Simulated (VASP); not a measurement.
These are PBE GGA, VASP's PBE PAW potentials (set 64) (plane waves; VASP) values and carry that method's errors.

The input files of a VASP run:

File KPOINTS:
```
Automatic mesh
0
Gamma
17 17 17
0 0 0
```

**INCAR**
```
! general
SYSTEM   =  VN
PREC     =  Normal
ENCUT    =  450
LREAL    =  .FALSE.
LASPH    =  .TRUE.

! electronic loop
EDIFF    =  1E-5
NELM     =  100
NELMIN   =  4
ALGO     =  Fast
LMAXMIX  =  4

! smearing
ISMEAR   =  1
SIGMA    =  0.1

! functional
GGA      =  PE

! ions
IBRION   =  2
NSW      =  20
ISIF     =  2
EDIFFG   =  -0.03

! output
LWAVE    =  .FALSE.
LCHARG   =  .FALSE.
```

File POSCAR:
```
VN
1.0
  0.0000000000   2.0600729256   2.0600729256
  2.0600729256   0.0000000000   2.0600729256
  2.0600729256   2.0600729256   0.0000000000
V N
1 1
Direct
  0.0000000000   0.0000000000   0.0000000000
  0.5000000000   0.5000000000   0.5000000000
```

POTCAR, in this order: V_sv N (PBE.64 set). Program: vasp_std.

Output

**OSZICAR**
```
       N       E                     dE             d eps       ncg     rms          rms(c)
DAV:   1     0.134258841202E+03    0.13426E+03   -0.92928E+03  4290   0.141E+03
DAV:   2    -0.176652394738E+02   -0.15192E+03   -0.14722E+03  4665   0.399E+02
DAV:   3    -0.245498379452E+02   -0.68846E+01   -0.67909E+01  4571   0.870E+01
DAV:   4    -0.246456565922E+02   -0.95819E-01   -0.95308E-01  4955   0.988E+00
DAV:   5    -0.246471584383E+02   -0.15018E-02   -0.14998E-02  4785   0.993E-01    0.300E+01
RMM:   6    -0.203210817189E+02    0.43261E+01   -0.23112E+01  4467   0.474E+01    0.975E+00
RMM:   7    -0.194437536917E+02    0.87733E+00   -0.32074E+00  4290   0.220E+01    0.941E+00
RMM:   8    -0.193250725581E+02    0.11868E+00   -0.68551E-01  4437   0.792E+00    0.154E+00
RMM:   9    -0.192970929027E+02    0.27980E-01   -0.92947E-02  4366   0.320E+00    0.188E-01
RMM:  10    -0.192984138407E+02   -0.13209E-02   -0.17320E-02  4511   0.101E+00    0.158E-01
RMM:  11    -0.192984748338E+02   -0.60993E-04   -0.19281E-03  4500   0.422E-01    0.499E-02
RMM:  12    -0.192984731009E+02    0.17329E-05   -0.41340E-04  4472   0.161E-01    0.296E-02
RMM:  13    -0.192984722568E+02    0.84410E-06   -0.72288E-05  3882   0.966E-02
   1 F= -.19298472E+02 E0= -.19298135E+02  d E =-.192985E+02
```

**OUTCAR**
```
------------------------ aborting loop because EDIFF is reached ----------------------------------------
  FORCE on cell =-STRESS in cart. coord.  units (eV):
  Direction    XX          YY          ZZ          XY          YZ          ZX
  --------------------------------------------------------------------------------------
  Total       -0.2267260     -0.2267260     -0.2267260      0.0000000     -0.0000000     -0.0000000
  in kB      -20.7746677    -20.7746677    -20.7746677      0.0000000     -0.0000000     -0.0000000
  external PRESSURE =     -20.7746677 kB  Pullay stress =       0.0000000 kB
  volume of cell :       17.49
      direct lattice vectors                 reciprocal lattice vectors
     0.000000000  2.060072926  2.060072926    -0.242709854  0.242709854  0.242709854
     2.060072926  0.000000000  2.060072926     0.242709854 -0.242709854  0.242709854
     2.060072926  2.060072926  0.000000000     0.242709854  0.242709854 -0.242709854
  FREE ENERGIE OF THE ION-ELECTRON SYSTEM (eV)
  ---------------------------------------------------
  free  energy   TOTEN  =       -19.2984722568 eV

  energy  without entropy=      -19.2974599191  energy(sigma->0) =      -19.29813481

 reached required accuracy - stopping structural energy minimisation
```
(Selected blocks of OUTCAR.)

At this cut-off the stress carries a Pulay error, which pulls relaxed volumes low.

The compound is VN in the rock salt structure, which distorts at low temperature. It was relaxed first. The run is not spin-polarised, so no magnetic state was tried. VASP warned that the highest band is occupied, so more bands are needed.
